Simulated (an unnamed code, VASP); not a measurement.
# Cross-check of Mg3SiO between VASP and the unnamed code, part 2 of 3

One calculation is typed for both programs; each brings its own data sets. How far apart do they land? The cell is generated by rule, not measured, and may not be a known phase. The cell is taken from a series of runs on this material, whose earlier steps may have relaxed, scaled, displaced or heated it; both programs get it as it stands.

VASP 6.6.1 and the unnamed code.

So far: Set-up; VASP: relaxation of cell and atoms, PBEsol, pair 1.

The structure was built from a prototype and need not be the compound's stable phase.

**3. The unnamed code: relaxation of cell and atoms, PBEsol, pair 1**

Level of this step: the unnamed code beside VASP: Kohn-Sham DFT, plane waves, PBEsol (unnamed code).

The unnamed code runs on its PAW soft_1 files.

The same cell, functional, mesh and smearing now go to the unnamed code, which takes its cutoff from its data sets.

Contents of input.yaml:

```yaml
crystal:
  lattice:
    - [5.9170444088, 0.0, 0.0]
    - [0.0, 5.9170444088, 0.0]
    - [0.0, 0.0, 4.2108467092]
  atoms:
    - { symbol: Si, position: [0.5, 0.0, 0.0] }
    - { symbol: Si, position: [0.0, 0.5, 0.0] }
    - { symbol: O, position: [0.0, 0.0, 0.5] }
    - { symbol: O, position: [0.5, 0.5, 0.5] }
    - { symbol: Mg, position: [0.2773205998, 0.7773205998, 0.5] }
    - { symbol: Mg, position: [0.7226794002, 0.2226794002, 0.5] }
    - { symbol: Mg, position: [0.2226794002, 0.2773205998, 0.5] }
    - { symbol: Mg, position: [0.7773205998, 0.7226794002, 0.5] }
    - { symbol: Mg, position: [0.0, 0.0, 0.0] }
    - { symbol: Mg, position: [0.5, 0.5, 0.0] }
kpoints:
  mp_grid: { grid: [6, 6, 8] }
hamiltonian:
  xc: pbesol
  pseudopotentials: { kind: paw, paw: { folder: soft_1 }, xc_functional: pbe }
scf:
  occupations: { method: methfessel_paxton, width: 0.2 }
output:
  forces: true
  stress: true
  eigenvalues: true
relax:
  adjacent_minimum: "off"
  f_tol: 0.001
  max_steps: 60
  cell: { stress_tol: 0.01 }
```

Run with:

```bash
$ dft run input.yaml --threads 8 --pin off --max-ram 16384MiB --backend cpu --events-out ev --progress --plain --runs-dir out
```

Numbers of over 12 decimals in the logs are rounded to 6 here.

The log of the run:

```text
Engine: dft, aarch64-unknown-linux-gnu
Pseudopotentials: kind: paw
Pseudopotential: Si, paw, valence charge 4, recommended cutoff 420 eV (normal), soft_1/Si.paw
Pseudopotential: O, paw, valence charge 6, recommended cutoff 420 eV (normal), soft_1/O.paw
Pseudopotential: Mg, paw, valence charge 10, recommended cutoff 420 eV (normal), soft_1/Mg.paw
Functional definition: PBEsol
  exchange = pbesol_x
  correlation = pbesol_c
Crystal: 10 atoms, lattice volume = 147.428 Å³
Basis set: ecut = 420 eV, 2843 PW (Γ), exchange–correlation on 80×80×60 points (8 copies of the dense FFT grid, shifted against one another)
Bands: 50, of which v1, the nominal top of the filled ones, is band 40 counted from 1 (39 counted from 0)
Symmetry: 16 space group operations
Space group: P4/mbm (ITA 127), of the structure as read, at distance tolerance 5.3e-5 Å
k-points: 50 of 288
Non-local potential: Si, projectors of the file, l = 0: 2, l = 1: 2, l = 2: 1
Non-local potential: O, projectors of the file, l = 0: 2, l = 1: 2, l = 2: 1
Non-local potential: Mg, projectors of the file, l = 0: 3, l = 1: 2, l = 2: 1
PAW form: soft (Blöchl's): semilocal exchange-correlation on the pseudo side does not see the compensation charge
PAW frozen core: Si, regenerated for the run's functional, and the local potential with it (the file was generated under x = pbe(κ = 0.804, μ = 0.219515), c = pbe(β = 0.066725))
PAW frozen core: O, regenerated for the run's functional, and the local potential with it (the file was generated under x = pbe(κ = 0.804, μ = 0.219515), c = pbe(β = 0.066725))
PAW frozen core: Mg, regenerated for the run's functional, and the local potential with it (the file was generated under x = pbe(κ = 0.804, μ = 0.219515), c = pbe(β = 0.066725))
PAW one-centre angular grid: Si, 110 points (default); XC on 64 Gauss nodes
PAW one-centre angular grid: O, 110 points (default); XC on 64 Gauss nodes
PAW one-centre angular grid: Mg, 110 points (default); XC on 64 Gauss nodes
Initial density: superposition of atomic densities (chi_scale 0.1, normalization cell, long waves kept (reshape's long-wave potential 0.01 eV rms))
Initial wavefunctions: pseudopotential atomic-orbital guess
Functional: x = pbesol(κ = 0.804, μ = 0.123457), c = pbesol(β = 0.046)
SCF iter   1: F=—  HF=-13845.845321 eV  |F-HF|=—  |Δ(HF+E_count)|=         —  Δρ=9.75e-2  dr2=1.76e1  ethr=3.10e-3  ⟨swp⟩=8.5  Hψ=10825  notcnv=0
preconditioner: auto → Resta (q_TF=auto, 2.464 Å⁻¹)  ε∞=4.6  [insulator: Δε(μ)=0.339 eV  Ē_g=9.163 eV  σ=0.200 eV  W_gap=0.66  n_scr=38 (ndim 8)  ℏωp=17.3 eV  f_vac=0.000  D(μ)=0.09/eV (n_scr^D=0)  ε∞_Penn≈4.6]
SCF iter   2: F=—  HF=-13842.943210 eV  |F-HF|=—  |Δ(HF+E_count)|=    2.90e0  S|Δr|=    0.00e0  Δρ=3.11e-2  dr2=2.90e0  ethr=3.10e-3  ⟨swp⟩=3.0  Hψ=4306  notcnv=0  defer=158
preconditioner: auto → Kerker (q_TF=auto, 2.464 Å⁻¹)  [metal: Δε(μ)=0.046 eV  Ē_g=7.873 eV  σ=0.200 eV  W_gap=0.19  n_scr=38 (ndim 8)  ℏωp=16.2 eV  f_vac=0.000  D(μ)=0.18/eV (n_scr^D=0)]
SCF iter   3: F=—  HF=-13842.438844 eV  |F-HF|=—  |Δ(HF+E_count)|=   5.04e-1  S|Δr|=    0.00e0  Δρ=9.70e-3  dr2=3.74e-1  ethr=3.10e-3  ⟨swp⟩=2.0  Hψ=3518  notcnv=0  defer=164
SCF iter   4: F=—  HF=-13842.319447 eV  |F-HF|=—  |Δ(HF+E_count)|=   1.19e-1  S|Δr|=    0.00e0  Δρ=2.57e-3  dr2=1.14e-2  ethr=4.68e-4  ⟨swp⟩=2.0  Hψ=3108  notcnv=0  defer=164
SCF iter   5: F=—  HF=-13842.317656 eV  |F-HF|=—  |Δ(HF+E_count)|=   1.79e-3  S|Δr|=    0.00e0  Δρ=7.49e-4  dr2=9.58e-4  ethr=1.42e-5  ⟨swp⟩=2.6  Hψ=4237  notcnv=0  defer=162
SCF iter   6: F=—  HF=-13842.317265 eV  |F-HF|=—  |Δ(HF+E_count)|=   3.91e-4  S|Δr|=    0.00e0  Δρ=2.24e-4  dr2=1.14e-4  ethr=1.20e-6  ⟨swp⟩=2.0  Hψ=3989  notcnv=0  defer=162
SCF iter   7: F=—  HF=-13842.317243 eV  |F-HF|=—  |Δ(HF+E_count)|=   2.18e-5  S|Δr|=    0.00e0  Δρ=4.59e-5  dr2=4.88e-6  ethr=1.43e-7  ⟨swp⟩=2.0  Hψ=3000  notcnv=0  defer=162
SCF iter   8: F=—  HF=-13842.317037 eV  |F-HF|=—  |Δ(HF+E_count)|=   2.07e-4  S|Δr|=    0.00e0  Δρ=1.05e-5  dr2=1.79e-7  ethr=6.10e-9  ⟨swp⟩=2.0  Hψ=3984  notcnv=0  defer=162
SCF iter   9: F=-13842.317037 eV  HF=-13842.317037 eV  |F-HF|=3.90e-9  |Δ(HF+E_count)|=   2.23e-8  S|Δr|=    0.00e0  Δρ=2.24e-6  dr2=9.22e-9  ethr=1.25e-10  ⟨swp⟩=11.9  Hψ=11107  notcnv=0
SCF 1 converged in 9 iterations: F = -13842.317037 eV  dr2 = 9.22e-9
  greatest PAW one-centre occupation: 1.000 electrons in one spin orbital (limit 2), on the Mg atom at site 7 (counted from 0), in its partial waves of l = 0
relax step   1: F+E_penalty+E_count = -13842.31703674 eV  Δ(F+E_penalty+E_count) = +0.000e0 eV  max|allowed force component| = 1.080e-4 eV/Å  Δτ_max = 0.0000 Å  P = -0.000 GPa  Ω = 147.428 Å³  (9 SCF iters, dr2 threshold 1.00e-7 eV, accepted)
Initial density: handed on by an earlier stage of this run
Initial wavefunctions: pseudopotential atomic-orbital guess (no wavefunctions were taken with the density)
iter 1 solved again at ethr=1.13e-7 eV; its pass at ethr=3.10e-3 eV (dr2=9.03e-5 eV) is discarded
SCF iter   1: F=—  HF=-13842.317242 eV  |F-HF|=—  |Δ(HF+E_count)|=         —  Δρ=4.47e-6  dr2=1.33e-8  ethr=1.13e-7  ⟨swp⟩=3.1  Hψ=17085  notcnv=0
eigensolver tolerance schedule: the retry pair's looser diagonalisation over-reported the residual by 6772.11 of it (diagonalisation noise at 0.33 of the residual, at the tolerance the schedule requests for it); recorded, not acted on — ethr = c·dr2/N_el stays at c = 1.0e-1
preconditioner: auto → Kerker (q_TF=auto, 2.464 Å⁻¹)  [metal: Δε(μ)=0.039 eV  Ē_g=8.165 eV  σ=0.200 eV  W_gap=0.16  n_scr=38 (ndim 8)  ℏωp=16.2 eV  f_vac=0.000  D(μ)=0.82/eV (n_scr^D=0)]
SCF iter   2: F=—  HF=-13842.317037 eV  |F-HF|=—  |Δ(HF+E_count)|=   2.05e-4  S|Δr|=    0.00e0  Δρ=2.07e-6  dr2=7.31e-9  ethr=1.67e-11  ⟨swp⟩=3.1  Hψ=6526  notcnv=0
SCF iter   3: F=—  HF=-13842.317037 eV  |F-HF|=—  |Δ(HF+E_count)|=  4.40e-10  S|Δr|=    0.00e0  Δρ=1.30e-6  dr2=3.42e-9  ethr=9.14e-12  ⟨swp⟩=1.6  Hψ=2559  notcnv=0
SCF iter   4: F=—  HF=-13842.317037 eV  |F-HF|=—  |Δ(HF+E_count)|=  5.73e-10  S|Δr|=    0.00e0  Δρ=6.24e-7  dr2=6.08e-10  ethr=4.27e-12  ⟨swp⟩=2.1  Hψ=3083  notcnv=0
SCF iter   5: F=—  HF=-13842.317037 eV  |F-HF|=—  |Δ(HF+E_count)|=  2.71e-10  S|Δr|=    0.00e0  Δρ=4.10e-7  dr2=9.67e-11  ethr=1.00e-12  ⟨swp⟩=2.0  Hψ=3269  notcnv=0
SCF iter   6: F=—  HF=-13842.317037 eV  |F-HF|=—  |Δ(HF+E_count)|=  9.09e-11  S|Δr|=    0.00e0  Δρ=1.32e-7  dr2=1.06e-11  ethr=1.00e-12  ⟨swp⟩=1.0  Hψ=2497  notcnv=0
SCF iter   7: F=-13842.317037 eV  HF=-13842.317037 eV  |F-HF|=1.82e-12  |Δ(HF+E_count)|=  1.09e-11  S|Δr|=    0.00e0  Δρ=1.47e-8  dr2=2.52e-13  ethr=1.00e-12  ⟨swp⟩=5.8  Hψ=10070  notcnv=0
SCF 2 converged in 7 iterations: F = -13842.317037 eV  dr2 = 2.52e-13
relax step   2: F+E_penalty+E_count = -13842.31703674 eV  Δ(F+E_penalty+E_count) = -1.655e-9 eV  max|allowed force component| = 1.170e-4 eV/Å  Δτ_max = 0.0000 Å  P = -0.000 GPa  Ω = 147.428 Å³  stress off target by 6.66e-3 GPa  SCF on the basis re-selected at this cell (its energy is not comparable with the rows above)  (7 SCF iters)
basis re-selected at this cell: Δ(F+E_penalty+E_count) = -1.655e-9 eV, ΔP = -0.000 GPa vs the last step (what re-selecting the basis moved, of the pressure what is left beyond the Pulay correction that the steps carried, after the strain that the cell walked since its last selection, with what the two solves' SCF thresholds leave and, on support functions, any second-order correction that the steps lacked; it is no m [...]
SCF converged after 7 iterations
Stability not checked: this state was not tested for a lower state beside it, because cold or Methfessel-Paxton smearing, or corrected tetrahedra, fill the levels in a way that the test cannot read (fill_not_monotonic; see scf.lower_state_search)
Free energy (F): -13842.317037 eV
Harris-Foulkes:  -13842.317037 eV  (|F-HF|=1.82e-12)
Internal energy: -13842.316912 eV  (E = F + TS)
E sigma→0 (E₀):  -13842.317006 eV
Entropy (-TS):   -0.000125 eV (-0.012 meV/atom)
Fermi energy:    8.605995 eV
--- Per-component energies (eV) ---
  E_band       = -1978.442433
  E_kinetic    = 846.909038
  E_local      = -11021.292033  (includes V_loc(G=0)·N_el)
  E_nonlocal   = 1322.681909
  E_hartree    = 3852.152925
  E_xc         = -416.218069
  E_vxc        = -488.608078  (∫ρ·V_xc dr)
  E_paw        = -3047.665833  (= ΣΔE_a)
  E_vpaw       = -342.440064  (= ΣTr[D̂ρ^β])
  E_aug_tail   = 0.000934  (compensation charges beyond the density's cutoff)
  E_ewald      = -5379.372654
  E_core_change = 0.486871  (= ΣΔE_core)
  E_smearing   = -0.000125  (= −TS)
  E_closure    = -0.000000  (closes the sum)
  Σ components = -13842.317037   (vs F -13842.317037, Δ=0.00e0)
--- Forces (eV/Å), atoms counted from 1 ---
  atom   1  Si     0.00000000    -0.00000000     0.00000000
  atom   2  Si    -0.00000000     0.00000000     0.00000000
  atom   3  O      0.00000000     0.00000000     0.00000000
  atom   4  O      0.00000000    -0.00000000     0.00000000
  atom   5  Mg     0.00011704     0.00011704     0.00000000
  atom   6  Mg    -0.00011704    -0.00011704     0.00000000
  atom   7  Mg    -0.00011704     0.00011704     0.00000000
  atom   8  Mg     0.00011704    -0.00011704     0.00000000
  atom   9  Mg     0.00000000     0.00000000     0.00000000
  atom  10  Mg     0.00000000    -0.00000000     0.00000000
  max |Σ_I F_I| component: 3.02e-18 eV/Å
--- Stress (GPa, compression-positive) ---
       -0.003793       0.000000       0.000000
        0.000000      -0.003793       0.000000
        0.000000       0.000000       0.006657
  P = ⅓ Tr σ = -0.0003 GPa (-0.003 kbar)
--- Band table (eV; the first three rows and the last of 50) ---
  k-point 0: bands = [... 36 lower, 8.1147, 8.2367, 8.2367, 8.2969, 8.7655, 9.1904, 9.2391, 10.4579, ... 6 higher]
  k-point 1: bands = [... 36 lower, 7.0416, 7.8380, 8.2084, 8.2084, 8.5502, 9.3952, 9.9061, 11.2314, ... 6 higher]
  k-point 2: bands = [... 36 lower, 5.6899, 6.5483, 8.1334, 8.1334, 9.1995, 9.7232, 10.6032, 10.8215, ... 6 higher]
  k-point 49: bands = [... 36 lower, 6.0542, 6.0542, 8.2395, 8.2395, 8.9114, 8.9114, 11.1365, 11.1365, ... 6 higher]
--- Relaxed structure (1 steps of the walk, 1 accepted, 1 SCFs on fresh bases) ---
  F+E_penalty+E_count = -13842.31703674 eV   max|allowed force component| = 1.170e-4 eV/Å   (the final SCF, on the basis selected at the relaxed cell)
  cell:  # Å, volume = 147.4277 Å³
    - [5.9170444088, 0.0, 0.0]
    - [0.0, 5.9170444088, 0.0]
    - [0.0, 0.0, 4.2108467092]
  atoms:
    - { symbol: Si, position: [0.500000, 0.0, 0.0] }
    - { symbol: Si, position: [0.0, 0.500000, 0.0] }
    - { symbol: O, position: [0.0, 0.0, 0.500000] }
    - { symbol: O, position: [0.500000, 0.500000, 0.500000] }
    - { symbol: Mg, position: [0.277321, 0.777321, 0.500000] }
    - { symbol: Mg, position: [0.722679, 0.222679, 0.500000] }
    - { symbol: Mg, position: [0.222679, 0.277321, 0.500000] }
    - { symbol: Mg, position: [0.777321, 0.722679, 0.500000] }
    - { symbol: Mg, position: [0.0, 0.0, 0.0] }
    - { symbol: Mg, position: [0.500000, 0.500000, 0.0] }
```

Wall time 5.7 s (8 threads of Arm Neoverse V2, shared host); peak memory 0.75 GiB.

**4. Side by side**

Known differences besides the potentials themselves: the data sets hold 80 valence electrons in the unnamed code (on its PAW soft_1 files) and 32 in VASP; the cutoff is 420 eV in the unnamed code and 600 eV in VASP; the unnamed code makes its cores anew for this functional, VASP keeps those of its PBE data sets; the unnamed code adds a Pulay correction to the stress that steers its cell, VASP none. Total energies have different zeros and are not compared.

Both answers:

| quantity | unnamed code | VASP | difference |
| --- | --- | --- | --- |
| volume (Å³) | 147.43 | 146.95 | +0.32 % |
| edge a after relaxation, in the typed setting (Å) | 5.917 | 5.910 | +0.12 % |
| edge c after relaxation, in the typed setting (Å) | 4.211 | 4.208 | +0.07 % |

**5. The unnamed code: relaxation of cell and atoms, PBEsol, pair 2**

The relaxed volume is the usual yardstick between codes: in a stiff, nearly cubic crystal its relative difference is about their pressure difference at one cell divided by the bulk modulus.

The cell is taken from a series of runs on this material, whose earlier steps may have relaxed, scaled, displaced or heated it; both programs get it as it stands.

Contents of input.yaml:

```yaml
crystal:
  lattice:
    - [-4.1890907208, 0.0, 0.0]
    - [0.0, -4.1890907208, -4.1890907208]
    - [0.0, -4.1890907208, 4.1890907208]
  atoms:
    - { symbol: Si, position: [0.0, 0.5, 0.5] }
    - { symbol: Si, position: [0.0, 0.0, 0.0] }
    - { symbol: O, position: [0.5, 0.0, 0.5] }
    - { symbol: O, position: [0.5, 0.5, 0.0] }
    - { symbol: Mg, position: [0.5, 0.2762586817, 0.2762586817] }
    - { symbol: Mg, position: [0.5, 0.7237413183, 0.7237413183] }
    - { symbol: Mg, position: [0.5, 0.2237413183, 0.7762586817] }
    - { symbol: Mg, position: [0.5, 0.7762586817, 0.2237413183] }
    - { symbol: Mg, position: [0.0, 0.0, 0.5] }
    - { symbol: Mg, position: [0.0, 0.5, 0.0] }
kpoints:
  mp_grid: { grid: [8, 6, 6] }
hamiltonian:
  xc: pbesol
  pseudopotentials: { kind: paw, paw: { folder: soft_1 }, xc_functional: pbe }
scf:
  occupations: { method: methfessel_paxton, width: 0.2 }
output:
  forces: true
  stress: true
  eigenvalues: true
  write_density: true
  write_potential: true
  elf: true
  volumetric_format: npy
relax:
  adjacent_minimum: "off"
  f_tol: 0.002
  max_steps: 120
  cell: { stress_tol: 0.03 }
```

The log of the run:

```text
[...]
Crystal: 10 atoms, lattice volume = 147.024 Å³
Basis set: ecut = 420 eV, 2871 PW (Γ), exchange–correlation on 60×80×80 points (8 copies of the dense FFT grid, shifted against one another)
Bands: 50, of which v1, the nominal top of the filled ones, is band 40 counted from 1 (39 counted from 0)
Symmetry: 16 space group operations
[...]
k-points: 50 of 288
[...]
atoms:
    - { symbol: Si, position: [0, 0.5, 0.5] }
    - { symbol: Si, position: [0, 0, 0] }
    - { symbol: O, position: [0.5, 0.0, 0.5] }
    - { symbol: O, position: [0.5, 0.5, 0.0] }
    - { symbol: Mg, position: [0.5, 0.277321, 0.277321] }
    - { symbol: Mg, position: [0.5, 0.722679, 0.722679] }
    - { symbol: Mg, position: [0.5, 0.222679, 0.777321] }
    - { symbol: Mg, position: [0.5, 0.777321, 0.222679] }
    - { symbol: Mg, position: [0, 0.0, 0.5] }
    - { symbol: Mg, position: [0, 0.5, 0.0] }
[key lines of the parts left out:]
SCF converged after 5 iterations
Free energy (F): -13842.317037 eV
Fermi energy:    8.605995 eV
P = ⅓ Tr σ = -0.0003 GPa (-0.003 kbar)
```

Elapsed: 14 s, on 8 threads of Arm Neoverse V2, shared host; peak memory 0.76 GiB.

**6. VASP: relaxation of cell and atoms, PBEsol, pair 2**

The same cell, functional, mesh and smearing now go to VASP, with its own data sets.

Contents of INCAR:

```
SYSTEM = Mg3SiO
PREC = Accurate
ENCUT = 600
EDIFF = 1E-07
NELM = 120
ISMEAR = 1
SIGMA = 0.2
LREAL = .FALSE.
ALGO = Normal
GGA = PS
NBANDS = 26
LORBIT = 11
LWAVE = .FALSE.
LCHARG = .FALSE.
ISIF = 3
IBRION = 2
NSW = 80
EDIFFG = -0.005
LASPH = .TRUE.
GGA_COMPAT = .FALSE.
NELMIN = 4
KPAR = 4
```

Contents of POSCAR:

```
Mg3SiO
1.0
   -4.1890910000      0.0000000000      0.0000000000
    0.0000000000     -4.1890910000     -4.1890910000
    0.0000000000     -4.1890910000      4.1890910000
Si O Mg
2 2 6
Direct
    0.0000000000      0.5000000000      0.5000000000
    0.0000000000      1.0000000000      0.0000000000
    0.5000000000      1.0000000000      0.5000000000
    0.5000000000      0.5000000000      0.0000000000
    0.5000000000      0.2762586502      0.2762586502
    0.5000000000      0.7237413498      0.7237413499
    0.5000000000      0.2237413498      0.7762586502
    0.5000000000      0.7762586501      0.2237413498
    0.0000000000      1.0000000000      0.5000000000
    0.0000000000      0.5000000000      0.0000000000
```

Contents of KPOINTS:

```
Automatic mesh
0
Gamma
8 6 6
0 0 0
```

The projector-augmented-wave data sets are Si, O and Mg (PBE family, release 64).

Run with:

```bash
$ mpirun -np 4 vasp_std
```

The log of the run:

```text
[banner, memory and clock lines left out]
running    4 mpi-ranks, on    1 nodes
[...]
[... a notice as in an earlier step ...]

 LDA part: xc-table for (Slater+PW92), standard interpolation
 POSCAR, INCAR and KPOINTS ok, starting setup
[...]
entering main loop
       N       E                     dE             d eps       ncg     rms          rms(c)
DAV:   1     0.120848943136E+03    0.12085E+03   -0.13651E+04  2600   0.114E+03
DAV:   2    -0.320695501894E+02   -0.15292E+03   -0.13998E+03  3322   0.191E+02
DAV:   3    -0.468420045555E+02   -0.14772E+02   -0.14636E+02  3256   0.607E+01
DAV:   4    -0.470004157389E+02   -0.15841E+00   -0.15826E+00  3072   0.702E+00
[...]
DAV:  13    -0.428099967927E+02   -0.32548E-06   -0.48059E-05  2822   0.390E-02    0.582E-03
DAV:  14    -0.428099971703E+02   -0.37760E-06   -0.29265E-06  2954   0.871E-03    0.239E-03
DAV:  15    -0.428099971831E+02   -0.12815E-07   -0.19876E-07  2212   0.213E-03
   1 F= -.42809997E+02 E0= -.42809910E+02  d E =-.428100E+02
[...]
DAV:   2    -0.428112952003E+02    0.36153E-03   -0.38952E-04  2932   0.119E-01    0.845E-02
DAV:   3    -0.428111214154E+02    0.17378E-03   -0.19962E-04  2980   0.823E-02    0.888E-03
DAV:   4    -0.428111217528E+02   -0.33744E-06   -0.26366E-05  3038   0.260E-02    0.490E-03
DAV:   5    -0.428111218337E+02   -0.80938E-07   -0.75963E-07  3050   0.559E-03
   2 F= -.42811122E+02 E0= -.42811043E+02  d E =-.112465E-02
 trial-energy change:   -0.001125  1 .order   -0.001128   -0.001555   -0.000701
 step:   1.8626(harm=  1.8210)  dis= 0.00091  next Energy=   -42.811422 (dE=-0.142E-02)
[...]
N       E                     dE             d eps       ncg     rms          rms(c)
DAV:   1    -0.428117985822E+02   -0.67683E-03   -0.33993E-02  2728   0.109E+00    0.127E-01
DAV:   2    -0.428115298239E+02    0.26876E-03   -0.28687E-04  2920   0.102E-01    0.728E-02
DAV:   3    -0.428114007555E+02    0.12907E-03   -0.14982E-04  2988   0.712E-02    0.752E-03
DAV:   4    -0.428114010852E+02   -0.32970E-06   -0.19523E-05  3012   0.224E-02    0.420E-03
DAV:   5    -0.428114011715E+02   -0.86303E-07   -0.61986E-07  2972   0.509E-03
   3 F= -.42811401E+02 E0= -.42811342E+02  d E =-.140399E-02
[...]
reached required accuracy - stopping structural energy minimisation
```

Parts of OUTCAR (step 6):

```text
  Total        0.0086618      0.0265018      0.0265018      0.0000000      0.0000000      0.0000000
  in kB        0.0944668      0.2890320      0.2890320      0.0000000      0.0000000      0.0000000
  external PRESSURE =       0.2241769 kB  Pullay stress =       0.0000000 kB

 POSITION                                       TOTAL-FORCE (eV/Angst)
 -----------------------------------------------------------------------------------
      0.00000     -4.17935      0.00000         0.000000     -0.000000      0.000000
      0.00000     -0.00000      0.00000         0.000000      0.000000      0.000000
     -2.10263     -2.08968      2.08968         0.000000     -0.000000      0.000000
     -2.10263     -2.08968     -2.08968         0.000000     -0.000000      0.000000
     -2.10263     -2.30825      0.00000         0.000000      0.002940      0.000000
     -2.10263     -6.05045      0.00000         0.000000     -0.002940      0.000000
     -2.10263     -4.17935      2.30825         0.000000     -0.000000     -0.002940
     -2.10263     -4.17935     -2.30825         0.000000     -0.000000      0.002940
      0.00000     -2.08968      2.08968         0.000000     -0.000000      0.000000
      0.00000     -2.08968     -2.08968         0.000000      0.000000     -0.000000
 -----------------------------------------------------------------------------------
    total drift:                               -0.000000      0.000000      0.000000

  FREE ENERGIE OF THE ION-ELECTRON SYSTEM (eV)
  ---------------------------------------------------
  free  energy   TOTEN  =       -42.8114011715 eV

  energy  without entropy=      -42.8112230420  energy(sigma->0) =      -42.81134180

[... 2 parts as in an earlier step ...]

[... 2 further parts left out ...]
[key lines of the parts left out:]
E-fermi :   5.4489
```

**7. Comparison**

What differs besides the data sets and the points named for the pairs above, as far as they apply: the data sets hold 80 valence electrons in the unnamed code (on its PAW soft_1 files) and 32 in VASP. Total energies have different zeros and are not compared.

The two programs side by side:

| quantity | unnamed code | VASP | difference |
| --- | --- | --- | --- |
| volume (Å³) | 147.43 | 146.91 | +0.35 % |
| edge a after relaxation, in the typed setting (Å) | 4.211 | 4.205 | +0.13 % |
| edge b after relaxation, in the typed setting (Å) | 5.917 | 5.910 | +0.11 % |

(Part 2 of 3 ends here.)

[Lines on the potential files, build, host, timing and source positions are cut from VASP's logs without a mark.]

[Logs are printed without paths, hosts, clocks, repeated set-up lines and the standing remarks that a program may print on its own settings, such as how far it seeks lower states.]

[Hosts, paths, dates, database ids (printed as entryN), source tags and the programs' standing remarks are cut or masked in the printed files.]

[VASP runs that did not converge can be left out without a line of their own.]
